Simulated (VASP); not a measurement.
Calculation: PBEsol GGA, VASP's PBE PAW potentials (set 64) (plane waves; VASP 6.6.1).

VASP ran on this input.

INCAR:
```
SYSTEM  =  Ge
PREC  =  Accurate; ENCUT  =  500; LREAL  =  F
LASPH  =  T
EDIFF  =  1E-6; NELM  =  100; ALGO  =  Normal
LMAXMIX  =  4
ISMEAR  =  0; SIGMA  =  0.05
GGA  =  PS
IBRION  =  2; NSW  =  30; ISIF  =  3
EDIFFG  =  -0.01
LWAVE  =  F; LCHARG  =  F
LATTICE_CONSTRAINTS  =  .FALSE. .FALSE. .TRUE.
```

File KPOINTS:
```
K-points
0
Gamma
  6 6 4
```

File POSCAR:
```
Ge
1.0
  4.0717982761   0.0000000000   0.0000000000
  0.0000000000   4.0314834417   0.0000000000
  0.0000000000   0.0000000000   5.6129857047
Ge
4
Cartesian
  0.0000000000   4.0314834417   0.0050365371
  2.0358991381   4.0314834417   1.3982098891
  2.0358991381   2.0157417208   2.8115293895
  0.0000000000   2.0157417208   4.2047027414
```

POTCAR, in this order: Ge_d (PBE.64 set). Program: vasp_std.

The resulting files:

### OUTCAR
```
 ion  position               nearest neighbor table
   1  0.000  0.000  0.001-   4 2.46   4 2.46   2 2.47   2 2.47
   2  0.500  0.000  0.249-   3 2.46   3 2.46   1 2.47   1 2.47
   3  0.500  0.500  0.501-   2 2.46   2 2.46   4 2.47   4 2.47
   4  0.000  0.500  0.749-   1 2.46   1 2.46   3 2.47   3 2.47
  LATTYP: Found a simple orthorhombic cell.
 ALAT       =     4.0314834417
 B/A-ratio  =     1.0100000000
 C/A-ratio  =     1.3922879223
 Subroutine PRICEL returns following result:
  LATTYP: Found a body centered orthorhombic cell.
 ALAT       =     4.0314834417
 B/A-ratio  =     1.0100000000
 C/A-ratio  =     1.3922879223
 Subroutine GETGRP returns: Found  8 space group operations
The static configuration has the point symmetry C_2v.
 The point group associated with its full space group is D_2h.
The dynamic configuration has the point symmetry C_2v.
 Subroutine INISYM returns: Found  8 space group operations
 Subroutine IBZKPT returns following result:
 Found     48 irreducible k-points:

 Following reciprocal coordinates:
            Coordinates               Weight
  0.000000  0.000000  0.000000      1.000000
  0.166667  0.000000  0.000000      2.000000
  0.333333  0.000000  0.000000      2.000000
  0.500000  0.000000  0.000000      1.000000
  0.000000  0.166667  0.000000      2.000000
  0.166667  0.166667  0.000000      4.000000
  0.333333  0.166667  0.000000      4.000000
  0.500000  0.166667  0.000000      2.000000
  0.000000  0.333333  0.000000      2.000000
  0.166667  0.333333  0.000000      4.000000
  0.333333  0.333333  0.000000      4.000000
  0.500000  0.333333  0.000000      2.000000
  0.000000  0.500000  0.000000      1.000000
  0.166667  0.500000  0.000000      2.000000
  0.333333  0.500000  0.000000      2.000000
  0.500000  0.500000  0.000000      1.000000
  0.000000  0.000000  0.250000      2.000000
  0.166667  0.000000  0.250000      4.000000
  0.333333  0.000000  0.250000      4.000000
  0.500000  0.000000  0.250000      2.000000
  0.000000  0.166667  0.250000      4.000000
  0.166667  0.166667  0.250000      8.000000
  0.333333  0.166667  0.250000      8.000000
  0.500000  0.166667  0.250000      4.000000
  0.000000  0.333333  0.250000      4.000000
  0.166667  0.333333  0.250000      8.000000
  0.333333  0.333333  0.250000      8.000000
  0.500000  0.333333  0.250000      4.000000
  0.000000  0.500000  0.250000      2.000000
  0.166667  0.500000  0.250000      4.000000
  0.333333  0.500000  0.250000      4.000000
  0.500000  0.500000  0.250000      2.000000
  0.000000  0.000000  0.500000      1.000000
  0.166667  0.000000  0.500000      2.000000
  0.333333  0.000000  0.500000      2.000000
  0.500000  0.000000  0.500000      1.000000
  0.000000  0.166667  0.500000      2.000000
  0.166667  0.166667  0.500000      4.000000
  0.333333  0.166667  0.500000      4.000000
  0.500000  0.166667  0.500000      2.000000
   k-points           NKPTS =     48   k-points in BZ     NKDIM =     48   number of bands    NBANDS=     33
   number of dos      NEDOS =    301   number of ions     NIONS =      4
   total plane-waves  NPLWV =  37800
   dimension x,y,z NGX =    30 NGY =   30 NGZ =   42
   dimension x,y,z NGXF=    60 NGYF=   60 NGZF=   84
   ions per type =               4
   PREC   = accura    normal or accurate (medium, high low for compatibility)
   ISTART =      0    job   : 0-new  1-cont  2-samecut
   ICHARG =      2    charge: 1-file 2-atom 10-const
   ISPIN  =      1    spin polarized calculation?
   LNONCOLLINEAR =      F non collinear calculations
...
```

**OSZICAR**
```
       N       E                     dE             d eps       ncg     rms          rms(c)
DAV:   1     0.475288757650E+03    0.47529E+03   -0.28559E+04  3547   0.456E+03
DAV:   2     0.611703385469E+02   -0.41412E+03   -0.40839E+03  3168   0.816E+02
DAV:   3    -0.160236093934E+02   -0.77194E+02   -0.75963E+02  3689   0.213E+02
DAV:   4    -0.199193846684E+02   -0.38958E+01   -0.38886E+01  3528   0.571E+01
DAV:   5    -0.200016695466E+02   -0.82285E-01   -0.82273E-01  3742   0.924E+00    0.453E+00
DAV:   6    -0.198096278748E+02    0.19204E+00   -0.10039E-01  3979   0.310E+00    0.259E+00
DAV:   7    -0.197096696467E+02    0.99958E-01   -0.14719E-01  3427   0.301E+00    0.202E-01
DAV:   8    -0.197119889388E+02   -0.23193E-02   -0.17829E-02  3678   0.156E+00    0.954E-02
DAV:   9    -0.197123760573E+02   -0.38712E-03   -0.43479E-04  4076   0.134E-01    0.354E-02
DAV:  10    -0.197124319228E+02   -0.55865E-04   -0.92560E-05  3923   0.111E-01    0.836E-03
DAV:  11    -0.197124360331E+02   -0.41103E-05   -0.78113E-06  3011   0.206E-02    0.221E-03
DAV:  12    -0.197124364923E+02   -0.45916E-06   -0.94703E-07  2358   0.997E-03
   1 F= -.19712436E+02 E0= -.19712164E+02  d E =-.197124E+02
```

OUTCAR:
```
------------------------ aborting loop because EDIFF is reached ----------------------------------------
  FORCE on cell =-STRESS in cart. coord.  units (eV):
  Direction    XX          YY          ZZ          XY          YZ          ZX
  --------------------------------------------------------------------------------------
  Total       -0.7276032     -0.2212509     -0.0020467      0.0000000      0.0000000      0.0000000
  in kB      -12.6520266     -3.8472511     -0.0355888      0.0000000      0.0000000      0.0000000
  external PRESSURE =      -5.5116222 kB  Pullay stress =       0.0000000 kB
  volume of cell :       92.14
      direct lattice vectors                 reciprocal lattice vectors
     4.071798276  0.000000000  0.000000000     0.245591734  0.000000000  0.000000000
     0.000000000  4.031483442  0.000000000     0.000000000  0.248047652  0.000000000
     0.000000000  0.000000000  5.612985705     0.000000000  0.000000000  0.178158302
 POSITION                                       TOTAL-FORCE (eV/Angst)
 -----------------------------------------------------------------------------------
      0.00000      0.00000      0.00504         0.000000     -0.000000     -0.001651
      2.03590      0.00000      1.39821         0.000000     -0.000000      0.001651
      2.03590      2.01574      2.81153        -0.000000      0.000000     -0.001651
      0.00000      2.01574      4.20470         0.000000     -0.000000      0.001651
 -----------------------------------------------------------------------------------
    total drift:                                0.000000     -0.000000     -0.000000
  FREE ENERGIE OF THE ION-ELECTRON SYSTEM (eV)
  ---------------------------------------------------
  free  energy   TOTEN  =       -19.7124364923 eV

  energy  without entropy=      -19.7118911291  energy(sigma->0) =      -19.71216381

 reached required accuracy - stopping structural energy minimisation
```
(Selected blocks of OUTCAR.)

**OUTCAR**
```
 val. band max:        4.5974972019   @ k =   0.0000   0.0000   0.0000

 cond. band min:       4.6947995083   @ k =   0.0000   0.0000   0.0000


 Fermi energy:         4.6846057977

 k-point     1 :       0.0000    0.0000    0.0000
  band No.  band energies     occupation
      1     -20.0732      2.00000
      2     -20.0688      2.00000
      3     -20.0437      2.00000
      4     -20.0422      2.00000
      5     -20.0367      2.00000
      6     -20.0069      2.00000
      7     -20.0043      2.00000
      8     -19.9873      2.00000
      9     -19.9850      2.00000
     10     -19.8923      2.00000
     11     -19.8921      2.00000
     12     -19.8485      2.00000
     13     -19.8432      2.00000
     14     -19.8107      2.00000
     15     -19.8029      2.00000
     16     -19.7960      2.00000
     17     -19.7953      2.00000
     18     -19.7860      2.00000
     19     -19.7585      2.00000
     20     -19.7538      2.00000
     21      -7.9684      2.00000
     22      -4.0936      2.00000
     23      -4.0566      2.00000
     24       1.5156      2.00000
     25       1.6363      2.00000
     26       4.5261      1.99999
     27       4.5975      1.98625
     28       4.6948      0.77310
     29       4.7969      0.00149
     30       5.1953      0.00000
     31       5.3592      0.00000
     32       7.1595      0.00000
     33       7.2172      0.00000

 k-point     2 :       0.1667    0.0000    0.0000
  band No.  band energies     occupation
      1     -20.0818      2.00000
      2     -20.0737      2.00000
      3     -20.0536      2.00000
      4     -20.0480      2.00000
      5     -20.0378      2.00000
      6     -19.9959      2.00000
      7     -19.9891      2.00000
      8     -19.9861      2.00000
      9     -19.9537      2.00000
     10     -19.8975      2.00000
     11     -19.8892      2.00000
     12     -19.8778      2.00000
     13     -19.8439      2.00000
     14     -19.8231      2.00000
     15     -19.8195      2.00000
...
```

The compound is Ge in the diamond structure. This cell is a film held at an in-plane strain of +1 % and +0 %, modelled as a bulk crystal without surfaces. The printed band edges aren't a band gap: they only flank the Fermi level. The 56 electrons would fill 28 bands, but with the smearing of 0.05 eV band 28 is partly empty at Γ, so the run counts as metallic. Real germanium is a semiconductor.
